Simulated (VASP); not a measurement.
Highest phonon frequency on the path of BAs (zinc blende) against the volume, from finite displacements in a 3×3×3 supercell. Level of theory: PBE GGA, VASP's PBE PAW potentials (set 64) (plane waves; VASP). The long-range dipole term is left out, so there is no LO-TO splitting near Γ. Fit ln ω as a straight line in ln V.

```tsv
V (Å³/atom)	ln(ω/cm⁻¹)
13.687	6.5858
13.966	6.5633
14.246	6.5413
14.525	6.5196
```

Q: Fit the rows as the text says and predict the value at 14.804.

A: The slope is -1.11, a Grüneisen parameter of 1.11 for this mode. The line misses the rows by up to 0.0001 and gives 6.4985 at 14.804. The run gave 6.4983, -0.0002 from the line.

Runs of the series that failed, ran out of time, didn't relax or are held back are left out.

The compound is BAs in the zinc blende structure.
